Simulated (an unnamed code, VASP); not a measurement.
# SnSe2 in two plane-wave programs

Aim: how closely do two programs agree when they are given the same cell, functional and k mesh? The cell is taken from a series of runs on this material, whose earlier steps may have relaxed, scaled, displaced or heated it; both programs get it as it stands.

Main program and level: unnamed code; plane waves, with VASP 6.6.1 beside it; PBE.

## 1. The structure

The cell holds 3 atoms: 1 Sn and 2 Se. Its edges and angles: a = 3.869 Å, b = 3.869 Å, c = 29.600 Å, α = 90.0°, β = 90.0°, γ = 120.0°. Vacuum lies along c.

## 2. VASP: single point, PBE

With cell and atoms fixed, the geometry can't cause a difference; cores, projectors, grids and the points listed under the comparison can.

Lines of VASP's logs that name or quote its potential files are left out.

File INCAR:

```
SYSTEM = SnSe2
PREC = Accurate
ENCUT = 400
EDIFF = 1E-06
NELM = 120
ISMEAR = 0
SIGMA = 0.01
LREAL = .FALSE.
ALGO = Normal
GGA = PE
NBANDS = 19
LORBIT = 11
LWAVE = .FALSE.
LCHARG = .FALSE.
ISIF = 2
LDIPOL = .TRUE.
IDIPOL = 3
DIPOL = 0.5 0.5 0.5
LVHAR = .TRUE.
LASPH = .TRUE.
GGA_COMPAT = .FALSE.
EFERMI = MIDGAP
NELMDL = -8
KPAR = 2
```

File POSCAR:

```
SnSe2
1.0
    3.8693422625      0.0000000000      0.0000000000
   -1.9346711312      3.3509486952      0.0000000000
    0.0000000000      0.0000000000     29.6000000000
Sn Se
1 2
Direct
    0.0000000000      0.0000000000      0.5000000000
    0.3333333333      0.6666666667      0.5538559760
    0.6666666667      0.3333333333      0.4461440240
```

File KPOINTS:

```
Automatic mesh
0
Gamma
18 18 1
0 0 0
```

PAW data sets: Sn_d and Se (PBE family, release 64).

Started as:

```console
> mpirun -np 2 vasp_std
```

Numbers of over 12 decimals in the logs are rounded to 6 here.

Log:

```text
[banner, memory and clock lines left out]
running    2 mpi-ranks, on    1 nodes
 distrk:  each k-point on    1 cores,    2 groups
 distr:  one band on    1 cores,    1 groups

 POSCAR found type information on POSCAR SnSe
 POSCAR found :  2 types and       3 ions
 LDA part: xc-table for (Slater+PW92), standard interpolation
 POSCAR, INCAR and KPOINTS ok, starting setup
 FFT: planning ... GRIDC
 FFT: planning ... GRID_SOFT
 FFT: planning ... GRID
 WAVECAR not read
 entering main loop
       N       E                     dE             d eps       ncg     rms          rms(c)
DAV:   1     0.164567077078E+03    0.16457E+03   -0.93906E+03  1702   0.838E+02
DAV:   2     0.669045913770E+01   -0.15788E+03   -0.15431E+03  1924   0.208E+02
DAV:   3    -0.116631564559E+02   -0.18354E+02   -0.18187E+02  1773   0.815E+01
DAV:   4    -0.121330221722E+02   -0.46987E+00   -0.46934E+00  1902   0.164E+01
DAV:   5    -0.121430721486E+02   -0.10050E-01   -0.10049E-01  2085   0.236E+00
DAV:   6    -0.121432198685E+02   -0.14772E-03   -0.14772E-03  1900   0.230E-01
DAV:   7    -0.121432272479E+02   -0.73793E-05   -0.73793E-05  2180   0.415E-02
DAV:   8    -0.121432273023E+02   -0.54428E-07   -0.54414E-07  1648   0.416E-03    0.469E+00
DAV:   9    -0.118813355876E+02    0.26189E+00   -0.60029E-01  2139   0.780E+00    0.304E+00
DAV:  10    -0.118669725112E+02    0.14363E-01   -0.22396E-01  1623   0.306E+00    0.520E-01
DAV:  11    -0.118632140265E+02    0.37585E-02   -0.25169E-02  1825   0.157E+00    0.283E-01
DAV:  12    -0.118635324731E+02   -0.31845E-03   -0.23751E-03  1675   0.310E-01    0.604E-02
DAV:  13    -0.118635340043E+02   -0.15312E-05   -0.14121E-04  2066   0.110E-01    0.313E-02
DAV:  14    -0.118635500647E+02   -0.16060E-04   -0.87540E-05  1772   0.477E-02    0.962E-03
DAV:  15    -0.118635701976E+02   -0.20133E-04   -0.43503E-06  1558   0.117E-02    0.857E-03
DAV:  16    -0.118636557125E+02   -0.85515E-04   -0.17863E-05  1438   0.138E-02    0.409E-03
DAV:  17    -0.118637160758E+02   -0.60363E-04   -0.53714E-06  1445   0.713E-03    0.449E-03
DAV:  18    -0.118637481769E+02   -0.32101E-04   -0.19654E-06  1518   0.614E-03    0.180E-03
DAV:  19    -0.118637621395E+02   -0.13963E-04   -0.20554E-07  1583   0.283E-03    0.603E-04
DAV:  20    -0.118637688154E+02   -0.66759E-05   -0.15486E-07  1494   0.140E-03    0.915E-04
DAV:  21    -0.118637724556E+02   -0.36402E-05   -0.81943E-08  1535   0.164E-03    0.195E-04
DAV:  22    -0.118637738363E+02   -0.13807E-05   -0.24572E-08  1494   0.656E-04    0.249E-04
DAV:  23    -0.118637747904E+02   -0.95408E-06   -0.11103E-08  1382   0.364E-04
   1 F= -.11863775E+02 E0= -.11863775E+02  d E =0.000000E+00
```

Hardware: 2 MPI ranks of AMD EPYC 7R43 (Zen 3), shared host.

From OUTCAR (step 2):

```text
ion  position               nearest neighbor table
   1  0.000  0.000  0.500-   2 2.74   3 2.74   2 2.74   3 2.74   3 2.74   2 2.74
   2  0.333  0.667  0.554-   1 2.74   1 2.74   1 2.74
   3  0.667  0.333  0.446-   1 2.74   1 2.74   1 2.74

  LATTYP: Found a hexagonal cell.
 ALAT       =     3.8693422625
 C/A-ratio  =     7.6498789696

 Subroutine GETGRP returns: Found 12 space group operations
 (whereof 12 operations were pure point group operations)

The static configuration has the point symmetry D_3d.

 Found     37 irreducible k-points:

   k-points           NKPTS =     37   k-points in BZ     NKDIM =     37   number of bands    NBANDS=     19

   dimension x,y,z NGX =    28 NGY =   28 NGZ =  196
   dimension x,y,z NGXF=    56 NGYF=   56 NGZF=  392

   ENCUT  =  400.0 eV  29.40 Ry    5.42 a.u.   6.31  6.31 48.27*2*pi/ulx,y,z

   NELECT =      26.0000    total number of electrons

 k-points in reciprocal lattice and weights: Automatic mesh
   0.00000000  0.00000000  0.00000000       0.003
   0.05555556  0.00000000  0.00000000       0.019
   0.11111111  0.00000000  0.00000000       0.019
   0.16666667  0.00000000  0.00000000       0.019
   0.22222222  0.00000000  0.00000000       0.019
   0.27777778  0.00000000  0.00000000       0.019
   0.33333333  0.00000000  0.00000000       0.019
   0.38888889  0.00000000  0.00000000       0.019
   0.44444444  0.00000000  0.00000000       0.019
[...]
0.33333333  0.27777778  0.00000000       0.037
   0.33333333  0.33333333  0.00000000       0.006

 dipolmoment           0.000000      0.000000     -0.000000 electrons x Angstroem

 average (electrostatic) potential at core
       1-110.7477       2 -61.3831       3 -61.3831

 E-fermi :  -3.6285

 k-point     1 :       0.0000    0.0000    0.0000
  band No.  band energies     occupation
    ...
      9      -5.0473      2.00000
     10      -4.4872      2.00000
     11      -4.4872      2.00000
     12      -4.1067      2.00000
     13      -4.1067      2.00000
     14      -2.5236      0.00000
     15      -0.9772      0.00000
     16       0.5438      0.00000
     17       0.5438      0.00000
     18       1.6297      0.00000
    ...

 k-point     2 :       0.0556    0.0000    0.0000
  band No.  band energies     occupation
    ...
      9      -5.0350      2.00000
     10      -4.7990      2.00000
     11      -4.6020      2.00000
     12      -4.2676      2.00000
     13      -4.0647      2.00000
     14      -2.3230      0.00000
     15      -0.7552      0.00000
     16       0.4490      0.00000
     17       0.6158      0.00000
     18       1.6916      0.00000
    ...

 k-point     3 :       0.1111    0.0000    0.0000
  band No.  band energies     occupation
    ...
      9      -5.4365      2.00000
     10      -4.9984      2.00000
     11      -4.8455      2.00000
     12      -4.6738      2.00000
     13      -4.0235      2.00000
     14      -1.9840      0.00000
     15      -0.3669      0.00000
     16       0.4230      0.00000
     17       0.8107      0.00000
     18       1.7698      0.00000
    ...

  Total       -0.0036234     -0.0036234      0.0329595     -0.0000000     -0.0000000      0.0000000
  in kB       -0.0151261     -0.0151261      0.1375922     -0.0000000     -0.0000000      0.0000000
  external PRESSURE =       0.0357800 kB  Pullay stress =       0.0000000 kB

  energy-cutoff  :      400.00
  volume of cell :      383.79
      direct lattice vectors                 reciprocal lattice vectors
     3.869342263  0.000000000  0.000000000     0.258441857  0.149211476  0.000000000
    -1.934671131  3.350948695  0.000000000     0.000000000  0.298422952  0.000000000
     0.000000000  0.000000000 29.600000000     0.000000000  0.000000000  0.033783784

 POSITION                                       TOTAL-FORCE (eV/Angst)
 -----------------------------------------------------------------------------------
      0.00000      0.00000     14.80000        -0.000000      0.000000      0.000000
     -0.00000      2.23397     16.39414         0.000000     -0.000000      0.019153
      1.93467      1.11698     13.20586        -0.000000      0.000000     -0.019153
 -----------------------------------------------------------------------------------
    total drift:                                0.000000      0.000000      0.000000

  FREE ENERGIE OF THE ION-ELECTRON SYSTEM (eV)
  ---------------------------------------------------
  free  energy   TOTEN  =       -11.8637747904 eV

  energy  without entropy=      -11.8637747904  energy(sigma->0) =      -11.86377479

 vacuum level on the upper side and lower side of the slab         2.031         2.031

 total charge
# of ion       s       p       d       tot
------------------------------------------
    1        1.060   0.986  10.085  12.130
    2        1.483   2.298   0.023   3.804
    3        1.483   2.298   0.023   3.804
--------------------------------------------------
tot          4.025   5.582  10.132  19.739

[... 3 further parts left out ...]
```

## 3. The unnamed code: single point, PBE

The unnamed code runs on its PAW soft_1 files.

The same cell, functional and mesh now go to the unnamed code, which takes its cutoff from its data sets.

File input.yaml:

```yaml
crystal:
  lattice:
    - [3.8693422625, 0.0, 0.0]
    - [-1.9346711312, 3.3509486952, 0.0]
    - [0.0, 0.0, 29.6]
  atoms:
    - { symbol: Sn, position: [0.0, 0.0, 0.5] }
    - { symbol: Se, position: [0.3333333333, 0.6666666667, 0.553855976] }
    - { symbol: Se, position: [0.6666666667, 0.3333333333, 0.446144024] }
  periodic: [true, true, false]
kpoints:
  mp_grid: { grid: [18, 18, 1] }
hamiltonian:
  xc: pbe
  pseudopotentials: { kind: paw, paw: { folder: soft_1 } }
scf:
  occupations: { method: fixed }
  n_extra_bands: 36
output:
  optics: { e_range: [0, 12], de: 0.05, sigma: 0.1 }
```

Started as:

```console
> dft run input.yaml --threads 4 --pin off --max-ram 17510MiB --backend cpu --events-out ev --progress --plain --runs-dir out
```

Log:

```text
scf.n_extra_bands = 36 over 23 filled bands (N_el = 46.0): the run solves 59 bands
Engine: dft, aarch64-unknown-linux-gnu
Pseudopotentials: kind: paw
Pseudopotential: Sn, paw, valence charge 14, recommended cutoff 420 eV (normal), soft_1/Sn.paw
Pseudopotential: Se, paw, valence charge 16, recommended cutoff 420 eV (normal), soft_1/Se.paw
Functional definition: PBE
  parameter kappa = 0.804
  parameter beta = 0.066725
  exchange = pbe_x(kappa = kappa, mu = beta*pi^2/3)
  correlation = pbe_c(beta = beta)
Crystal: 3 atoms, lattice volume = 383.793 Å³
Basis set: ecut = 420 eV, 7587 PW (Γ)
Bands: 59, of which v1, the nominal top of the filled ones, is band 23 counted from 1 (22 counted from 0)
Symmetry: 12 space group operations
Space group: P-3m1 (ITA 164), of the structure as read, at distance tolerance 7.3e-5 Å
k-points: 37 of 324
Non-local potential: Sn, projectors of the file, l = 0: 2, l = 1: 2, l = 2: 2, l = 3: 1
Non-local potential: Se, projectors of the file, l = 0: 2, l = 1: 2, l = 2: 3, l = 3: 1
PAW form: soft (Blöchl's): semilocal exchange-correlation on the pseudo side does not see the compensation charge
PAW one-centre angular grid: Sn, 590 points (default); XC on 64 Gauss nodes
PAW one-centre angular grid: Se, 590 points (default); XC on 64 Gauss nodes
Initial density: superposition of atomic densities (neutral atoms: chi_scale 0, normalization atom)
Initial wavefunctions: pseudopotential atomic-orbital guess
Functional: x = pbe(κ = 0.804, μ = 0.219515), c = pbe(β = 0.066725)
iter 1 solved again at ethr=2.28e-3 eV; its pass at ethr=3.10e-3 eV (dr2=1.05e0 eV) is discarded
SCF iter   1: F=—  HF=-16963.766718 eV  |F-HF|=—  |Δ(HF+E_count)|=         —  Δρ=1.34e-2  dr2=1.06e0  ethr=2.28e-3  ⟨swp⟩=1.2  Hψ=10439  notcnv=0  defer=1191
preconditioner: auto → Resta (q_TF=auto, 1.916 Å⁻¹)  ε∞=1.2  [insulator: Δε(μ)=1.094 eV  Ē_g=22.679 eV  n_scr=36 (ndim 8)  ℏωp=9.7 eV  f_vac=0.764  ε∞_Penn≈1.2  vacuum switching on, ρ_ref=3.7e-2 e/Å³]
SCF iter   2: F=—  HF=-16963.517447 eV  |F-HF|=—  |Δ(HF+E_count)|=   2.49e-1  Δρ=6.01e-3  dr2=2.03e-1  ethr=2.28e-3  ⟨swp⟩=4.2  Hψ=1866  notcnv=0  defer=1256
SCF iter   3: F=—  HF=-16963.488529 eV  |F-HF|=—  |Δ(HF+E_count)|=   2.89e-2  Δρ=3.33e-3  dr2=4.86e-2  ethr=4.41e-4  ⟨swp⟩=3.0  Hψ=2943  notcnv=0  defer=1255
SCF iter   4: F=—  HF=-16963.483773 eV  |F-HF|=—  |Δ(HF+E_count)|=   4.76e-3  Δρ=1.47e-3  dr2=7.45e-3  ethr=1.06e-4  ⟨swp⟩=3.0  Hψ=1582  notcnv=0  defer=1257
SCF iter   5: F=—  HF=-16963.483247 eV  |F-HF|=—  |Δ(HF+E_count)|=   5.25e-4  Δρ=3.54e-4  dr2=4.14e-4  ethr=1.62e-5  ⟨swp⟩=3.2  Hψ=1646  notcnv=0  defer=1257
SCF iter   6: F=—  HF=-16963.483285 eV  |F-HF|=—  |Δ(HF+E_count)|=   3.80e-5  Δρ=6.71e-5  dr2=1.47e-5  ethr=8.99e-7  ⟨swp⟩=2.9  Hψ=1860  notcnv=0  defer=1255
SCF iter   7: F=—  HF=-16963.483291 eV  |F-HF|=—  |Δ(HF+E_count)|=   5.93e-6  Δρ=1.76e-5  dr2=6.29e-7  ethr=3.20e-8  ⟨swp⟩=3.5  Hψ=1988  notcnv=0  defer=1246
SCF iter   8: F=—  HF=-16963.483277 eV  |F-HF|=—  |Δ(HF+E_count)|=   1.45e-5  Δρ=3.10e-6  dr2=7.08e-8  ethr=1.37e-9  ⟨swp⟩=3.4  Hψ=3022  notcnv=0  defer=1243
SCF iter   9: F=—  HF=-16963.483277 eV  |F-HF|=—  |Δ(HF+E_count)|=   2.24e-8  Δρ=6.31e-7  dr2=2.19e-9  ethr=1.54e-10  ⟨swp⟩=2.7  Hψ=1811  notcnv=0  defer=1241
SCF iter  10: F=—  HF=-16963.483277 eV  |F-HF|=—  |Δ(HF+E_count)|=  3.82e-10  Δρ=6.37e-8  dr2=3.57e-11  ethr=4.77e-12  ⟨swp⟩=3.4  Hψ=2018  notcnv=0  defer=1241
SCF iter  11: F=-16963.483277 eV  HF=-16963.483277 eV  |F-HF|=7.28e-12  |Δ(HF+E_count)|=  7.28e-12  Δρ=1.00e-8  dr2=3.44e-13  ethr=1.00e-12  ⟨swp⟩=29.0  Hψ=28208  notcnv=0
SCF 1 converged in 11 iterations: F = -16963.483277 eV  dr2 = 3.44e-13
  greatest PAW one-centre occupation: 1.000 electrons in one spin orbital (limit 2), on the Se atom at site 2 (counted from 0), in its partial waves of l = 2
Optics k sum: 0 of 37 k-points
Optics k sum: 2 of 37 k-points
[...]
Optics k sum: 37 of 37 k-points
NSCF: frozen V_eff on 1 k-points
NSCF: frozen V_eff on 1 k-points
[...]
SCF converged after 11 iterations
Free energy (F): -16963.483277 eV
Harris-Foulkes:  -16963.483277 eV  (|F-HF|=7.28e-12)
Internal energy: -16963.483277 eV  (E = F + TS)
E sigma→0 (E₀):  -16963.483277 eV
Fermi energy:    -6.053545 eV
--- Per-component energies (eV) ---
  E_band       = -1499.786971
  E_kinetic    = 388.304114
  E_local      = -91698.310107  (includes V_loc(G=0)·N_el)
  E_nonlocal   = -563.644394
  E_hartree    = 45668.148821
  E_xc         = -294.628064
  E_vxc        = -259.197823  (∫ρ·V_xc dr)
  E_paw        = -8631.807356  (= ΣΔE_a)
  E_vpaw       = -703.235988  (= ΣTr[D̂ρ^β])
  E_aug_tail   = -0.000464  (compensation charges beyond the density's cutoff)
  E_ewald      = 38168.454174
  E_smearing   = -0.000000  (= −TS)
  E_closure    = -0.000000  (closes the sum)
  Σ components = -16963.483277   (vs F -16963.483277, Δ=0.00e0)
--- Band table (eV; the first three rows and the last of 37) ---
  k-point 0: bands = [... 19 lower, -6.5159, -6.5159, -6.1365, -6.1365, -4.5497, -3.0016, -1.4806 (-1.4806°), -1.4806 (-1.4806°), ... 32 higher]
  k-point 1: bands = [... 19 lower, -6.8271, -6.6305, -6.2970, -6.0946, -4.3499, -2.7800, -1.5760 (-1.5760°), -1.4087 (-1.4087°), ... 32 higher]
  k-point 2: bands = [... 19 lower, -7.0309, -6.8737, -6.7022, -6.0535, -4.0122, -2.3920, -1.6033 (-1.6033°), -1.2143 (-1.2143°), ... 32 higher]
  k-point 36: bands = [... 19 lower, -9.5590, -9.1830, -6.8307, -6.8307, -4.2428, -0.7771, -0.7771, 0.4851, ... 32 higher]
  ° read free of the cell's end (the report's vacuum.weakly_bound_levels)
```

Run time: 49 s. Hardware: 4 threads of Arm Neoverse V1, shared host; peak memory 1.6 GiB.

## 4. Comparison

Known differences besides the potentials themselves: fixed occupations in the unnamed code, narrow Gaussian smearing in VASP; the unnamed code cuts the interaction across the vacuum, VASP repeats the sheet with a dipole correction (LDIPOL); the data sets hold 46 valence electrons in the unnamed code (on its PAW soft_1 files) and 26 in VASP; the cutoff is 420 eV in the unnamed code and 400 eV in VASP. Total energies have different zeros and are not compared.

Both answers:

```
              quantity  unnamed  VASP  difference
gap on the k mesh (eV)   0.792  0.790      +0.002
```

A gap on the mesh is an upper bound, since the band edges may lie between its points. Where the cell holds vacuum, a pressure given here is an average over it and none of the material.

## 5. Outcome

| Property | Result |
| --- | --- |
| difference in gap on the k mesh (single point, PBE) | 0.0019 eV |

What this shows: The difference in gap on the k mesh is 0.0019 eV (single point, PBE), within the 0.08 eV picked in this series as the mark of a large difference. The data sets hold unlike numbers of valence electrons (46 in the unnamed code and 26 in VASP), so part of the differences may come from the potentials. How closely two codes agree says nothing of how well the functional describes the real material.

[Lines on the potential files, build, host, timing and source positions are cut from VASP's logs without a mark.]

[Logs are printed without paths, hosts, clocks, repeated set-up lines and the standing remarks that a program may print on its own settings, such as how far it seeks lower states.]

[Hosts, paths, dates, database ids (printed as entryN), source tags and the programs' standing remarks are cut or masked in the printed files.]

[VASP runs that did not converge can be left out without a line of their own.]
